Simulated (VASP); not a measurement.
# ErSe (Pm-3m) in VASP: a series of runs, part 2 of 2

VASP 6.6.1. Earlier steps stand in the parts before.

### Step 4. Single point, PBEsol, collinear spin, ferromagnetic start

This run uses another cell than the first one, of 22.05 Å³/atom, 1.049 times its volume.

Input file INCAR:

```
SYSTEM = ErSe
ALGO = Normal ; EDIFF = 1E-6
ENCUT = 520 ; GGA = PS
ISIF = 2 ; ISMEAR = 0
ISPIN = 2 ; LASPH = .True.
LCHARG = .True. ; LELF = .True.
LMAXMIX = 6 ; LORBIT = 11
LREAL = .False. ; LVHAR = .True.
LWAVE = .False. ; MAGMOM = 2.57 0
NBANDS = 25 ; NELM = 150
PREC = Accurate ; SIGMA = 0.05
```

Input file KPOINTS:

```
k-points
0
Gamma
  10 10 10
  0 0 0
```

Input file POSCAR:

```
ErSe
1.0
    3.5329586071      0.0000000000      0.0000000000
    0.0000000000      3.5329586071      0.0000000000
    0.0000000000      0.0000000000      3.5329586071
Er Se
1 1
Direct
    0.0000000000      0.0000000000      0.0000000000
    0.5000000000      0.5000000000      0.5000000000
```

Potentials or basis: VASP PAW PBE potentials, release 64 (Er, Se).

Launch:

```
$ cat potpaw_PBE.64/Er/POTCAR potpaw_PBE.64/Se/POTCAR > POTCAR
$ mpirun -np 1 vasp_std > vasp.out
```

OUTCAR:

```text
SYSTEM = ErSe
   EDIFF = 1E-6
   ENCUT = 520
   GGA = PS
   ISIF = 2
   ISMEAR = 0
   ISPIN = 2
   LASPH = .True.
   LORBIT = 11
   LREAL = .False.
   NELM = 150
   PREC = Accurate

 ion  position               nearest neighbor table
   1  0.000  0.000  0.000-   2 3.06   2 3.06   2 3.06   2 3.06   2 3.06   2 3.06   2 3.06   2 3.06

   2  0.500  0.500  0.500-   1 3.06   1 3.06   1 3.06   1 3.06   1 3.06   1 3.06   1 3.06   1 3.06

  LATTYP: Found a simple cubic cell.
 ALAT       =     3.5329586071

  Lattice vectors:

 A1 = (   3.5329586071,   0.0000000000,   0.0000000000)
 A2 = (   0.0000000000,   3.5329586071,   0.0000000000)
 A3 = (   0.0000000000,   0.0000000000,   3.5329586071)

Analysis of symmetry for initial positions (statically):
=====================================================================
 Subroutine PRICEL returns:
 Original cell was already a primitive cell.

 Routine SETGRP: Setting up the symmetry group for a
 simple cubic supercell.

 Subroutine GETGRP returns: Found 48 space group operations
 (whereof 48 operations were pure point group operations)
 out of a pool of 48 trial point group operations.

The static configuration has the point symmetry O_h .

Analysis of symmetry for dynamics (positions and initial velocities):
=====================================================================
 Subroutine PRICEL returns:
 Original cell was already a primitive cell.

 Routine SETGRP: Setting up the symmetry group for a
 simple cubic supercell.

 Subroutine GETGRP returns: Found 48 space group operations
 (whereof 48 operations were pure point group operations)
 out of a pool of 48 trial point group operations.

The dynamic configuration has the point symmetry O_h .

Analysis of structural, dynamic, and magnetic symmetry:
=====================================================================
[... 153 lines left out ...]
  ext. energy  EPLUGINS =         0.00000000
  ---------------------------------------------------
  free energy    TOTEN  =       -12.48193569 eV

  energy without entropy =      -12.46001042  energy(sigma->0) =      -12.47097306

 E-fermi :   5.1577     XC(G=0): -11.0898

 val. band max:        5.1568081187   @ k =   0.4000   0.3000   0.2000
 cond. band min:       5.1580157148   @ k =   0.5000   0.2000   0.1000
 fundamental gap:      0.0012075961
 Fermi energy:         5.1576568282

 spin component 1

 k-point     1 :       0.0000    0.0000    0.0000
  band No.  band energies     occupation
      1     -44.3307      1.00000
      2     -18.3904      1.00000
      3     -18.3904      1.00000
      4     -18.3904      1.00000
      5      -9.5189      1.00000
      6       2.6005      1.00000
[... 661 lines left out ...]
     24      15.3705      0.00000
     25      16.5527      0.00000

 [... further k-points ...]

 spin component 2

 k-point     1 :       0.0000    0.0000    0.0000
  band No.  band energies     occupation
      1     -43.3366      1.00000
      2     -17.7011      1.00000
      3     -17.7011      1.00000
      4     -17.7011      1.00000
      5      -9.5094      1.00000
      6       3.0815      1.00000
[... 661 lines left out ...]
     24      15.4672      0.00000
     25      16.6591      0.00000

 [... further k-points ...]

------------------------ aborting loop because EDIFF is reached ----------------------------------------

  FORCE on cell =-STRESS in cart. coord.  units (eV):
  Direction    XX          YY          ZZ          XY          YZ          ZX
  --------------------------------------------------------------------------------------
  -------------------------------------------------------------------------------------
  Total       -0.0352331     -0.0352331     -0.0352331     -0.0000000     -0.0000000     -0.0000000
  in kB       -1.2801049     -1.2801049     -1.2801049     -0.0000000     -0.0000000     -0.0000000
  external PRESSURE =      -1.2801049 kB  Pullay stress =       0.0000000 kB

 VOLUME and BASIS-vectors are now :
 -----------------------------------------------------------------------------
  energy-cutoff  :      520.00
  volume of cell :       44.10
      direct lattice vectors                 reciprocal lattice vectors
     3.532958607  0.000000000  0.000000000     0.283048887  0.000000000  0.000000000
     0.000000000  3.532958607  0.000000000     0.000000000  0.283048887  0.000000000
     0.000000000  0.000000000  3.532958607     0.000000000  0.000000000  0.283048887

 POSITION                                       TOTAL-FORCE (eV/Angst)
 -----------------------------------------------------------------------------------
      0.00000      0.00000      0.00000         0.000000      0.000000      0.000000
      1.76648      1.76648      1.76648         0.000000      0.000000      0.000000
 -----------------------------------------------------------------------------------
    total drift:                               -0.000000      0.000000     -0.000000

  FREE ENERGIE OF THE ION-ELECTRON SYSTEM (eV)
  ---------------------------------------------------
  free  energy   TOTEN  =       -12.4819356932 eV

  energy  without entropy=      -12.4600104201  energy(sigma->0) =      -12.47097306

 total charge

# of ion       s       p       d       f       tot
--------------------------------------------------
    1        2.066   5.770   0.366  11.478  19.681
    2        1.441   2.433   0.030   0.000   3.903
--------------------------------------------------
tot          3.507   8.202   0.396  11.478  23.584

 magnetization (x)

# of ion       s       p       d       f       tot
--------------------------------------------------
    1       -0.003  -0.020  -0.008   2.307   2.276
    2        0.002   0.011  -0.003   0.000   0.011
--------------------------------------------------
tot         -0.001  -0.009  -0.010   2.307   2.287
```

stdout:

```text
POSCAR found type information on POSCAR ErSe
 POSCAR found :  2 types and       2 ions
 scaLAPACK will be used
 -----------------------------------------------------------------------------
|                                                                             |
|                                                                             |
|     You enforced a specific xc type in the INCAR file but a different       |
|     I HOPE YOU KNOW WHAT YOU ARE DOING!                                     |
|                                                                             |
 -----------------------------------------------------------------------------

 LDA part: xc-table for (Slater+PW92), standard interpolation
 POSCAR, INCAR and KPOINTS ok, starting setup
 FFT: planning ... GRIDC
 FFT: planning ... GRID_SOFT
 FFT: planning ... GRID
 WAVECAR not read
 entering main loop
```

It took 4.5 min on 1 thread of AMD EPYC 7R43 (Zen 3), shared host; peak memory 0.22 GiB.

What came out:

```
Free energy                                           : -12.4819 eV
Pressure                                              : -0.1 GPa
Net moment                                            : 2.25 μB per cell
Site moments                                          : Er +2.28; Se +0.01 μB
Valence electrons inside the program's atomic spheres : Er 19.68; Se 3.90
```

Caveat: the magnetic or orbital state may not be the lowest; the PAW data sets were made with another functional, which shifts forces and pressure a little; spin-orbit coupling is left out, which moves the levels of the heavy elements; without U or exact exchange the f levels are misplaced, which can shift volumes. With open d or f shells a metallic result of PBEsol can be an artefact of self-interaction; +U or a hybrid may open a gap.

### Step 5. Summary

| cell | gap on the mesh (eV) | pressure (GPa) | moment (μB) |
| --- | --- | --- | --- |
| a = 3.477 Å, 2 atoms | none | 3.1 | 2.28 |
| a = 3.417 Å, 2 atoms | none | 8.2 | 2.28 |
| a = 3.533 Å, 2 atoms | none | -0.1 | 2.25 |

Alike in all rows: task single point; level PBEsol; potentials or basis VASP PAW PBE potentials, release 64 (Er, Se); spin collinear, ferromagnetic start; k mesh 10 × 10 × 10; cutoff (eV) 520; smearing gaussian 0.05 eV.

Caveats: the magnetic or orbital state may not be the lowest; the PAW data sets were made with another functional, which shifts forces and pressure a little; spin-orbit coupling is left out, which moves the levels of the heavy elements; without U or exact exchange the f levels are misplaced, which can shift volumes.

Total energies depend on the potentials used, so only differences within one code and one set of settings carry meaning.
